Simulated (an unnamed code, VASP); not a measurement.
# Cross-check of GeCl2 (1T-GeCl2, 1 layer) between VASP and the unnamed code, part 2 of 2

Wanted: the spread between two codes on one cell, functional and k mesh. Of the first pair: The structure shown is the start of the unnamed-code relaxation below; VASP solves that cell, so the two are compared at the walk's first step.

VASP 6.6.1 and the unnamed code.

So far: Starting point; the unnamed code: relaxation, PBE; VASP: single point, PBE, start cell, pair 1.

### 3. VASP: single point, PBE, start cell, pair 1 (continued)

Level of this step: PBE; plane waves and PAW (Cl, Ge_d) (VASP).

Numbers of over 12 decimals in the logs are rounded to 6 here.

From OUTCAR (step 3):

```text
ion  position               nearest neighbor table
   1  0.667  0.333  0.447-   3 2.18   3 2.18   3 2.18
   2  0.333  0.667  0.553-   3 2.18   3 2.18   3 2.18
   3  0.000  0.000  0.500-   1 2.18   1 2.18   1 2.18   2 2.18   2 2.18   2 2.18

  LATTYP: Found a hexagonal cell.
 ALAT       =     3.0385400000
 C/A-ratio  =     8.0921432662

 Subroutine GETGRP returns: Found 12 space group operations
 (whereof 12 operations were pure point group operations)

The static configuration has the point symmetry D_3d.

 Found     19 irreducible k-points:

   k-points           NKPTS =     19   k-points in BZ     NKDIM =     19   number of bands    NBANDS=     20

   dimension x,y,z NGX =    20 NGY =   20 NGZ =  162
   dimension x,y,z NGXF=    40 NGYF=   40 NGZF=  324

   ENCUT  =  410.0 eV  30.13 Ry    5.49 a.u.   5.02  5.02 40.60*2*pi/ulx,y,z

   NELECT =      28.0000    total number of electrons

 k-points in reciprocal lattice and weights: Automatic mesh
   0.00000000  0.00000000  0.00000000       0.007
   0.08333333  0.00000000  0.00000000       0.042
   0.16666667  0.00000000  0.00000000       0.042
   0.25000000  0.00000000  0.00000000       0.042
   0.33333333  0.00000000  0.00000000       0.042
   0.41666667  0.00000000  0.00000000       0.042
   0.50000000  0.00000000  0.00000000       0.021
   0.08333333  0.08333333  0.00000000       0.042
   0.16666667  0.08333333  0.00000000       0.083
[...]
0.33333333  0.25000000  0.00000000       0.083
   0.33333333  0.33333333  0.00000000       0.014

 dipolmoment           0.000000      0.000000      0.000003 electrons x Angstroem

 average (electrostatic) potential at core
       1 -99.0889       2 -99.0889       3 -80.8363

 E-fermi :   1.0464

 k-point     1 :       0.0000    0.0000    0.0000
  band No.  band energies     occupation
    ...
     10      -5.4301      2.00000
     11      -5.4301      2.00000
     12      -5.2430      2.00000
     13      -5.2430      2.00000
     14       0.2129      2.00000
     15       1.3928      0.00195
     16       2.3703      0.00000
     17       2.4563      0.00000
     18       2.9034      0.00000
     19       2.9034      0.00000
    ...

 k-point     2 :       0.0833    0.0000    0.0000
  band No.  band energies     occupation
    ...
     10      -6.2789      2.00000
     11      -5.8175      2.00000
     12      -5.5927      2.00000
     13      -5.1054      2.00000
     14       0.4824      1.99997
     15       1.8509      0.00000
     16       2.2699      0.00000
     17       2.5094      0.00000
     18       3.0195      0.00000
     19       3.1527      0.00000
    ...

 k-point     3 :       0.1667    0.0000    0.0000
  band No.  band energies     occupation
    ...
     10      -6.7603      2.00000
     11      -6.6405      2.00000
     12      -6.4169      2.00000
     13      -5.1395      2.00000
     14       0.3506      2.00000
     15       1.9749      0.00000
     16       2.7029      0.00000
     17       3.1091      0.00000
     18       3.5593      0.00000
     19       3.7128      0.00000
    ...

  Total       25.7131801     25.7131834     19.1999230      0.0000000      0.0000000      0.0000000
  in kB      209.5449883    209.5450153    156.4663581      0.0000000      0.0000000      0.0000000
  external PRESSURE =     191.8521205 kB  Pullay stress =       0.0000000 kB

  energy-cutoff  :      410.00
  volume of cell :      196.60
      direct lattice vectors                 reciprocal lattice vectors
     3.038540000  0.000000000  0.000000000     0.329105426  0.190009094  0.000000000
    -1.519270000  2.631453000  0.000000000     0.000000000  0.380018188  0.000000000
     0.000000000  0.000000000 24.588301000     0.000000000  0.000000000  0.040669748

 POSITION                                       TOTAL-FORCE (eV/Angst)
 -----------------------------------------------------------------------------------
      1.51927      0.87715     11.00000         0.000000      0.000000     -7.455995
     -0.00000      1.75430     13.58830         0.000000     -0.000000      7.455995
      0.00000      0.00000     12.29415        -0.000000      0.000000     -0.000000
 -----------------------------------------------------------------------------------
    total drift:                                0.000000     -0.000000      0.000782

  FREE ENERGIE OF THE ION-ELECTRON SYSTEM (eV)
  ---------------------------------------------------
  free  energy   TOTEN  =        -3.8885053955 eV

  energy  without entropy=       -3.8884931493  energy(sigma->0) =       -3.88849927

 vacuum level on the upper side and lower side of the slab         3.026         3.026

 total charge
# of ion       s       p       d       tot
------------------------------------------
    1        1.627   3.616   0.000   5.243
    2        1.627   3.616   0.000   5.243
    3        1.486   1.139  10.328  12.953
--------------------------------------------------
tot          4.740   8.371  10.328  23.439

[... 3 further parts left out ...]
```

### 4. Side by side

Known differences besides the potentials themselves: the cutoff is 420 eV in the unnamed code and 410 eV in VASP. Total energies have different zeros and are not compared.

Forces (eV/Å; atoms numbered as in POSCAR):

| atom | unnamed code x, y, z | VASP x, y, z |
| --- | --- | --- |
| Cl1 | 0.000, 0.000, -7.425 | 0.000, 0.000, -7.456 |
| Cl2 | 0.000, 0.000, 7.425 | 0.000, 0.000, 7.456 |
| Ge3 | 0.000, 0.000, 0.000 | 0.000, 0.000, 0.000 |

The forces differ by 15 meV/Å r.m.s., which is 0.4 % of the r.m.s. force of 3.515 eV/Å (both taken over all components). Where the cell holds vacuum, a pressure given here is an average over it and none of the material.

### 5. The unnamed code: relaxation, PBE

This run makes the geometry at which the two programs are then compared.

The structure compared here is the end of the unnamed-code relaxation.

This is the run of step 2 again, met here at its other cell.

### 6. VASP: single point, PBE, cell relaxed in part, pair 2

The same cell, functional, mesh and smearing now go to VASP, with its own data sets.

Input file INCAR:

```
SYSTEM = GeCl2
PREC = Accurate
ENCUT = 500
EDIFF = 1E-06
NELM = 120
ISMEAR = -1
SIGMA = 0.05
LREAL = .FALSE.
ALGO = Normal
GGA = PE
NBANDS = 20
LORBIT = 11
LWAVE = .FALSE.
LCHARG = .FALSE.
ISIF = 2
LDIPOL = .TRUE.
IDIPOL = 3
DIPOL = 0.5 0.5 0.5
LVHAR = .TRUE.
LASPH = .TRUE.
GGA_COMPAT = .FALSE.
EFERMI = MIDGAP
NELMDL = -8
```

Input file POSCAR:

```
GeCl2
1.0
    3.9384460382      0.0000000000      0.0000000000
   -1.9692230191      3.4107943205      0.0000000000
    0.0000000000      0.0000000000     24.5883005154
Cl Ge
2 1
Direct
    0.6666666667      0.3333333333      0.4402530821
    0.3333333333      0.6666666667      0.5597468612
    0.0000000000      0.0000000000      0.5000000568
```

Input file KPOINTS:

```
Automatic mesh
0
Gamma
12 12 1
0 0 0
```

Potentials, in the order of the species: Cl and Ge_d (PBE family, release 64).

Launch:

```console
$ mpirun -np 1 vasp_std
```

The log of the run:

```text
[... set-up lines as in an earlier step ...]
 entering main loop
       N       E                     dE             d eps       ncg     rms          rms(c)
DAV:   1     0.221914918585E+03    0.22191E+03   -0.11608E+04   864   0.122E+03
DAV:   2     0.273128663497E+02   -0.19460E+03   -0.18833E+03  1040   0.249E+02
DAV:   3    -0.948197203912E+01   -0.36795E+02   -0.35989E+02   972   0.119E+02
DAV:   4    -0.108606761955E+02   -0.13787E+01   -0.13733E+01   940   0.307E+01
[...]
DAV:  21    -0.104812300722E+02   -0.14475E-05   -0.38090E-08   596   0.134E-03    0.106E-03
DAV:  22    -0.104812327960E+02   -0.27238E-05   -0.79576E-08   676   0.122E-03    0.361E-04
DAV:  23    -0.104812334727E+02   -0.67665E-06   -0.10125E-08   548   0.638E-04
   1 F= -.10481233E+02 E0= -.10481233E+02  d E =-.123648E-11
```

From OUTCAR (step 6):

```text
  Total       -0.0193610     -0.0193610     -0.0085086      0.0000000      0.0000000      0.0000000
  in kB       -0.0939137     -0.0939137     -0.0412723      0.0000000      0.0000000      0.0000000
  external PRESSURE =      -0.0763666 kB  Pullay stress =       0.0000000 kB

 POSITION                                       TOTAL-FORCE (eV/Angst)
 -----------------------------------------------------------------------------------
      1.96922      1.13693     10.82508        -0.000000      0.000000     -0.011261
     -0.00000      2.27386     13.76322         0.000000      0.000000      0.011261
      0.00000      0.00000     12.29415         0.000000      0.000000      0.000000
 -----------------------------------------------------------------------------------
    total drift:                                0.000000      0.000000      0.000413

  FREE ENERGIE OF THE ION-ELECTRON SYSTEM (eV)
  ---------------------------------------------------
  free  energy   TOTEN  =       -10.4812334727 eV

  energy  without entropy=      -10.4812334727  energy(sigma->0) =      -10.48123347

[... 1 part as in an earlier step ...]

[... 2 further parts left out ...]
[key lines of the parts left out:]
E-fermi :  -3.7885
```

### 7. Side by side

What differs besides the data sets and the points named for the pairs above, as far as they apply: the cutoff is 420 eV in the unnamed code and 500 eV in VASP; the unnamed code's pressure holds a Pulay correction, VASP's none. Total energies have different zeros and are not compared.

Compared:

| quantity | unnamed code | VASP | difference |
| --- | --- | --- | --- |
| pressure (GPa) | 0.01 | -0.01 | +0.02 |
| gap on the k mesh (eV) | 2.613 | 2.615 | -0.003 |

The largest component of a force difference here is 3 meV/Å. A gap on the mesh is an upper bound, since the band edges may lie between its points. Where the cell holds vacuum, a pressure given here is an average over it and none of the material.

### 8. Summary of results

```
r.m.s. force difference (single point, PBE, start cell, pair 1)                   : 0.41 % of the r.m.s. force
difference in gap on the k mesh (single point, PBE, cell relaxed in part, pair 2) : -0.0027 eV
```

The r.m.s. force difference is 0.41 % of the r.m.s. force (single point, PBE, start cell, pair 1), within the 3 % picked in this series as the mark of a large difference. How closely two codes agree says nothing of how well the functional describes the real material.

[Lines on the potential files, build, host, timing and source positions are cut from VASP's logs without a mark.]

[Logs are printed without paths, hosts, clocks, repeated set-up lines and the standing remarks that a program may print on its own settings, such as how far it seeks lower states.]

[Hosts, paths, dates, database ids (printed as entryN), source tags and the programs' standing remarks are cut or masked in the printed files.]

[VASP runs that did not converge can be left out without a line of their own.]
